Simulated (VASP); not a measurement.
Output of a VASP run:

OSZICAR:
```
       N       E                     dE             d eps       ncg     rms          rms(c)
DAV:   1     0.393414909710E+03    0.39341E+03   -0.21968E+04  4174   0.224E+03
DAV:   2     0.421883962136E+01   -0.38920E+03   -0.37871E+03  4288   0.519E+02
DAV:   3    -0.285540110424E+02   -0.32773E+02   -0.32154E+02  4839   0.152E+02
DAV:   4    -0.295709539687E+02   -0.10169E+01   -0.10133E+01  4575   0.273E+01
DAV:   5    -0.296050616723E+02   -0.34108E-01   -0.34102E-01  5086   0.495E+00    0.280E+01
DAV:   6    -0.279456083917E+02    0.16595E+01   -0.49487E+01  5400   0.140E+02    0.136E+01
DAV:   7    -0.254303671224E+02    0.25152E+01   -0.11921E+01  4879   0.139E+02    0.934E+00
DAV:   8    -0.255737437810E+02   -0.14338E+00   -0.24456E+00  4944   0.203E+01    0.524E+00
DAV:   9    -0.255215938015E+02    0.52150E-01   -0.35164E-01  5548   0.118E+01    0.163E+00
DAV:  10    -0.254891804223E+02    0.32413E-01   -0.10672E-01  5507   0.952E+00    0.378E-01
DAV:  11    -0.254885114852E+02    0.66894E-03   -0.24484E-02  5761   0.334E+00    0.174E-01
DAV:  12    -0.254881383840E+02    0.37310E-03   -0.18575E-03  5895   0.108E+00    0.753E-02
DAV:  13    -0.254880972805E+02    0.41104E-04   -0.28920E-04  6271   0.452E-01    0.929E-03
DAV:  14    -0.254880997910E+02   -0.25105E-05   -0.32432E-05  5624   0.647E-02    0.111E-02
DAV:  15    -0.254880982153E+02    0.15757E-05   -0.50648E-06  5674   0.665E-02    0.974E-04
DAV:  16    -0.254880982242E+02   -0.88785E-08   -0.58716E-07  4226   0.105E-02
   1 F= -.25488098E+02 E0= -.25488098E+02  d E =0.000000E+00
```

File OUTCAR:
```
------------------------ aborting loop because EDIFF is reached ----------------------------------------
  FORCE on cell =-STRESS in cart. coord.  units (eV):
  Direction    XX          YY          ZZ          XY          YZ          ZX
  --------------------------------------------------------------------------------------
  Total        0.0044021      0.0044021     -0.0697454      0.0000000      0.0000000      0.0000000
  in kB        0.1529507      0.1529507     -2.4233192      0.0000000      0.0000001      0.0000000
  external PRESSURE =      -0.7058059 kB  Pullay stress =       0.0000000 kB
  volume of cell :       46.11
      direct lattice vectors                 reciprocal lattice vectors
     1.533825126  0.885553871  5.658133188     0.325982403  0.188206060  0.058912257
    -1.533825126  0.885553871  5.658133188    -0.325982403  0.188206060  0.058912257
     0.000000000 -1.771108731  5.658133187     0.000000000 -0.376412119  0.058912224
  FREE ENERGIE OF THE ION-ELECTRON SYSTEM (eV)
  ---------------------------------------------------
  free  energy   TOTEN  =       -25.4880982242 eV

  energy  without entropy=      -25.4880982242  energy(sigma->0) =      -25.48809822

 total charge

# of ion       s       p       d       tot
------------------------------------------
    1        0.452   0.326   9.201   9.979
    2        0.335   6.318   7.077  13.730
    3        1.546   3.429   0.000   4.975
    4        1.546   3.429   0.000   4.975
--------------------------------------------------
tot          3.879  13.501  16.278  33.659
```
(Selected blocks of OUTCAR.)

POSCAR:
```
CuRhO2
1
    1.5338251258     0.8855538711     5.6581331883
   -1.5338251258     0.8855538711     5.6581331883
    0.0000000000    -1.7711087309     5.6581331875
Cu Rh O
1 1 2
Direct
  0.0000000000   0.0000000000   0.0000000000
  0.5000000000   0.5000000000   0.5000000000
  0.8923394594   0.8923394594   0.8923394594
  0.1076605406   0.1076605406   0.1076605406
```

**Question.** Write an INCAR and KPOINTS that could have produced this output.

**Answer.** Several could match; the one computed here: the input of the run itself, PBEsol GGA, plane waves, VASP's PBE PAW potentials (set 64).

KPOINTS:
```
Automatic mesh
0
Gamma
 9 9 9
```

INCAR:
```
ALGO  =  Normal
EDIFF  =  1E-7
ENCUT  =  520
GGA  =  PS
ISIF  =  2
ISMEAR  =  -5
LASPH  =  .TRUE.
LCHARG  =  .TRUE.
LEFG  =  .TRUE.
LMAXMIX  =  4
LORBIT  =  11
LREAL  =  .FALSE.
LWAVE  =  .FALSE.
NEDOS  =  601
NELM  =  100
PREC  =  Accurate
SYSTEM  =  CuRhO2
```

POTCAR, in this order: Cu Rh_pv O (PBE.64 set). Program: vasp_std.

The structure comes from a computed database's CuRhO2 entry (R-3m); how it stands against other phases isn't given here. It was relaxed first.
